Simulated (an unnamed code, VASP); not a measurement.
# GeSe2: VASP beside the unnamed code

Wanted: the spread between two codes on one cell, functional and k mesh. The cell is generated by rule, not measured, and may not be a known phase. The cell is taken from a series of runs on this material, whose earlier steps may have relaxed, scaled, displaced or heated it; both programs get it as it stands. Other levels of theory on this material are compared in a session of their own.

Program: the unnamed code. Level of theory: plane waves, with VASP 6.6.1 beside it; PBE. Results are calculated unless marked as measured.

The structure was built from a prototype and need not be the compound's stable phase.

## 1. Starting point

It takes space group Fm-3m (No. 225, cubic). Conventional cell: a = 6.599 Å, b = 6.599 Å, c = 6.599 Å, α = 90.00°, β = 90.00°, γ = 90.00°. Nearest to Ge lie 8 Se at 2.86 Å. Se has 4 Ge at 2.86 Å nearest. Farther neighbours and most contacts between anions are not listed.

Structure file:

```cif
data_structure
_symmetry_space_group_name_H-M 'Fm-3m'
_symmetry_Int_Tables_number 225
_cell_length_a 6.5993
_cell_length_b 6.5993
_cell_length_c 6.5993
_cell_angle_alpha 90.000
_cell_angle_beta 90.000
_cell_angle_gamma 90.000
_cell_volume 287.40
loop_
_atom_site_label
_atom_site_type_symbol
_atom_site_symmetry_multiplicity
_atom_site_Wyckoff_symbol
_atom_site_fract_x
_atom_site_fract_y
_atom_site_fract_z
_atom_site_occupancy
Ge1 Ge 4 a 0.00000 0.00000 0.00000 1
Se1 Se 8 c 0.25000 0.75000 0.75000 1
```

## 2. The unnamed code: zone-centre phonons, PBE

The unnamed code runs on its PAW soft_1 files.

Second derivatives magnify differences that forces hide, and they need a tight electronic threshold.

Contents of input.yaml:

```yaml
crystal:
  lattice:
    - [0.0, 3.2996480438, 3.2996480438]
    - [3.2996480438, 0.0, 3.2996480438]
    - [3.2996480438, 3.2996480438, 0.0]
  atoms:
    - { symbol: Ge, position: [0.0, 0.0, 0.0] }
    - { symbol: Se, position: [0.25, 0.25, 0.25] }
    - { symbol: Se, position: [0.75, 0.75, 0.75] }
kpoints:
  mp_grid: { grid: [12, 12, 12] }
hamiltonian:
  xc: pbe
  pseudopotentials: { kind: paw, paw: { folder: soft_1 } }
scf:
  occupations: { method: methfessel_paxton, width: 0.2 }
output:
  eigenvalues: true
phonons:
  method: dfpt
```

Run with:

```sh
> dft run input.yaml --threads 4 --pin off --max-ram 10240MiB --backend cpu --events-out ev --progress --plain --runs-dir out
```

Numbers of over 12 decimals in the logs are rounded to 6 here.

Log:

```text
zone centre: on kpoints.mp_grid the ground state, and the responses unless they are solved on pairs of k-points, stand on 163 of the mesh's 1728 k-points, reduced under 8 symmetry operations, with k and −k counted as one. Each operation leaves every solved displacement unchanged or reverses it
Engine: dft, aarch64-unknown-linux-gnu
Pseudopotentials: kind: paw
Pseudopotential: Ge, paw, valence charge 14, recommended cutoff 420 eV (normal), soft_1/Ge.paw
Pseudopotential: Se, paw, valence charge 16, recommended cutoff 420 eV (normal), soft_1/Se.paw
Functional definition: PBE
  parameter kappa = 0.804
  parameter beta = 0.066725
  exchange = pbe_x(kappa = kappa, mu = beta*pi^2/3)
  correlation = pbe_c(beta = beta)
Crystal: 3 atoms, lattice volume = 71.851 Å³
Basis set: ecut = 420 eV, 1411 PW (Γ), exchange–correlation on 64×64×64 points (8 copies of the dense FFT grid, shifted against one another)
Bands: 28, of which v1, the nominal top of the filled ones, is band 23 counted from 1 (22 counted from 0)
Symmetry: 48 space group operations
k-points: 163 of 1728 (irreducible under 8 space group operations, time reversal used)
Non-local potential: Ge, projectors of the file, l = 0: 2, l = 1: 2, l = 2: 3, l = 3: 1
Non-local potential: Se, projectors of the file, l = 0: 2, l = 1: 2, l = 2: 3, l = 3: 1
PAW form: soft (Blöchl's): semilocal exchange-correlation on the pseudo side does not see the compensation charge
PAW one-centre angular grid: Ge, 590 points (default); XC on 64 Gauss nodes
PAW one-centre angular grid: Se, 590 points (default); XC on 64 Gauss nodes
Initial density: superposition of atomic densities (chi_scale 0.1, normalization cell, long waves kept (reshape's long-wave potential 0.00 eV rms))
Initial wavefunctions: pseudopotential atomic-orbital guess
Functional: x = pbe(κ = 0.804, μ = 0.219515), c = pbe(β = 0.066725)
SCF iter   1: F=—  HF=-15232.720894 eV  |F-HF|=—  |Δ(HF+E_count)|=         —  Δρ=2.99e-2  dr2=1.06e0  ethr=3.10e-3  ⟨swp⟩=5.5  Hψ=17761  notcnv=0
preconditioner: auto → LDOS  [metal: Δε(μ)=0.013 eV  Ē_g=9.155 eV  σ=0.200 eV  W_gap=0.05  n_scr=14 (ndim 8)  ℏωp=17.5 eV  f_vac=0.063  D(μ)=2.56/eV (n_scr^D=14)  β→1.0]
SCF iter   2: F=—  HF=-15232.409625 eV  |F-HF|=—  |Δ(HF+E_count)|=   3.11e-1  S|Δr|=    0.00e0  Δρ=1.20e-2  dr2=6.63e-2  ethr=2.31e-3  ⟨swp⟩=3.0  Hψ=9249  notcnv=0  defer=18
SCF iter   3: F=—  HF=-15232.384787 eV  |F-HF|=—  |Δ(HF+E_count)|=   2.48e-2  S|Δr|=    0.00e0  Δρ=3.54e-3  dr2=1.33e-2  ethr=1.44e-4  ⟨swp⟩=2.0  Hψ=9058  notcnv=0  defer=18
SCF iter   4: F=—  HF=-15232.371070 eV  |F-HF|=—  |Δ(HF+E_count)|=   1.37e-2  S|Δr|=    0.00e0  Δρ=1.21e-3  dr2=1.83e-3  ethr=2.90e-5  ⟨swp⟩=2.0  Hψ=7217  notcnv=0  defer=18
SCF iter   5: F=—  HF=-15232.369887 eV  |F-HF|=—  |Δ(HF+E_count)|=   1.18e-3  S|Δr|=    0.00e0  Δρ=2.15e-4  dr2=4.05e-5  ethr=3.98e-6  ⟨swp⟩=2.0  Hψ=8391  notcnv=0  defer=18
SCF iter   6: F=—  HF=-15232.369851 eV  |F-HF|=—  |Δ(HF+E_count)|=   3.64e-5  S|Δr|=    0.00e0  Δρ=5.82e-5  dr2=3.28e-6  ethr=8.81e-8  ⟨swp⟩=2.0  Hψ=8538  notcnv=0  defer=9
SCF iter   7: F=—  HF=-15232.369853 eV  |F-HF|=—  |Δ(HF+E_count)|=   2.44e-6  S|Δr|=    0.00e0  Δρ=1.01e-5  dr2=1.18e-7  ethr=7.13e-9  ⟨swp⟩=2.0  Hψ=5879  notcnv=0  defer=9
SCF iter   8: F=—  HF=-15232.369853 eV  |F-HF|=—  |Δ(HF+E_count)|=   8.28e-8  S|Δr|=    0.00e0  Δρ=2.05e-6  dr2=4.80e-9  ethr=2.57e-10  ⟨swp⟩=2.0  Hψ=5890  notcnv=0  defer=9
SCF iter   9: F=—  HF=-15232.369853 eV  |F-HF|=—  |Δ(HF+E_count)|=  9.75e-10  S|Δr|=    0.00e0  Δρ=1.60e-7  dr2=1.36e-11  ethr=1.04e-11  ⟨swp⟩=2.0  Hψ=6124  notcnv=0  defer=9
SCF iter  10: F=-15232.369853 eV  HF=-15232.369853 eV  |F-HF|=3.64e-12  |Δ(HF+E_count)|=  7.28e-12  S|Δr|=    0.00e0  Δρ=2.38e-8  dr2=5.81e-13  ethr=1.00e-12  ⟨swp⟩=5.3  Hψ=20449  notcnv=0
SCF 1 converged in 10 iterations: F = -15232.369853 eV  dr2 = 5.81e-13
  greatest PAW one-centre occupation: 1.000 electrons in one spin orbital (limit 2), on the Se atom at site 2 (counted from 0), in its partial waves of l = 2
DFPT response loops at Γ: preconditioner auto → Kerker (q_TF=auto, 2.533 Å⁻¹) (partly filled bands, converged f_vac=0.083); β = 1.00, the filter's whole step (`scf.mixing.beta` (0.50) is not read by the response loops under this deck's `scf.mixing.preconditioner`; to damp them name `kerker` or `kerker_dos`, under which they read `scf.mixing.beta`, and type it under 1.00, their step now; both keys bind the ground state too); Broyden in place of MSR1
SCF converged after 10 iterations
Stability not checked: this state was not tested for a lower state beside it, because cold or Methfessel-Paxton smearing, or corrected tetrahedra, fill the levels in a way that the test cannot read (fill_not_monotonic; see scf.lower_state_search)
Free energy (F): -15232.369853 eV
Harris-Foulkes:  -15232.369853 eV  (|F-HF|=3.64e-12)
Internal energy: -15232.369145 eV  (E = F + TS)
E sigma→0 (E₀):  -15232.369676 eV
Entropy (-TS):   -0.000708 eV (-0.236 meV/atom)
Fermi energy:    7.767938 eV
--- Per-component energies (eV) ---
  E_band       = -931.555439
  E_kinetic    = 309.244427
  E_local      = -7364.338615  (includes V_loc(G=0)·N_el)
  E_nonlocal   = -494.958803
  E_hartree    = 3759.938877
  E_xc         = -240.625167
  E_vxc        = -243.868218  (∫ρ·V_xc dr)
  E_paw        = -6267.522310  (= ΣΔE_a)
  E_vpaw       = -657.511213  (= ΣTr[D̂ρ^β])
  E_aug_tail   = -0.000727  (compensation charges beyond the density's cutoff)
  E_ewald      = -4934.106826
  E_smearing   = -0.000708  (= −TS)
  E_closure    = 0.000000  (closes the sum)
  Σ components = -15232.369853   (vs F -15232.369853, Δ=0.00e0)
--- Band table (eV; the first three rows and the last of 163) ---
  k-point 0: bands = [... 19 lower, 4.8226, 4.8226, 6.3121, 6.3121, 6.3121, 9.7973, 9.7973, 9.7973, ... 1 higher]
  k-point 1: bands = [... 19 lower, 4.7887, 4.7887, 6.2915, 6.2915, 6.7565, 9.8042, 9.8494, 9.8494, ... 1 higher]
  k-point 2: bands = [... 19 lower, 4.7087, 4.7087, 6.2113, 6.2113, 7.5253, 9.9898, 10.0444, 10.0444, ... 1 higher]
  k-point 162: bands = [... 19 lower, 4.9553, 4.9553, 6.9502, 8.5050, 8.6891, 10.8813, 12.1042, 12.1042, ... 1 higher]
--- Phonons (Γ-DFPT): 2 representative perturbations + reference, on 163 of 1728 k-points (Σ response iterations 6) ---
  k mesh reduced under 8 symmetry operations, with k and −k counted as one. Each operation leaves every solved displacement unchanged or reverses it
  ASR residual: 4.858e-5 → 0.000e0 eV/Å²; symmetrization residual: 1.029e-6 eV/Å²
  ASR residual per site (eV/Å²): 4.86e-5 8.54e-6 8.54e-6
  Γ frequencies (cm⁻¹): 0.00 0.00 0.00 68.61 68.61 68.61 88.32 88.32 88.32
  non-analytic LO–TO correction: not included (Born effective charges unavailable; polar crystals: no LO–TO splitting at Γ)
```

Elapsed: 28 s, on 4 threads of Arm Neoverse V2, shared host; peak memory 1.2 GiB.

(Part 1 of 2 ends here.)

[Lines on the potential files, build, host, timing and source positions are cut from VASP's logs without a mark.]

[Logs are printed without paths, hosts, clocks, repeated set-up lines and the standing remarks that a program may print on its own settings, such as how far it seeks lower states.]

[Hosts, paths, dates, database ids (printed as entryN), source tags and the programs' standing remarks are cut or masked in the printed files.]

[VASP runs that did not converge can be left out without a line of their own.]
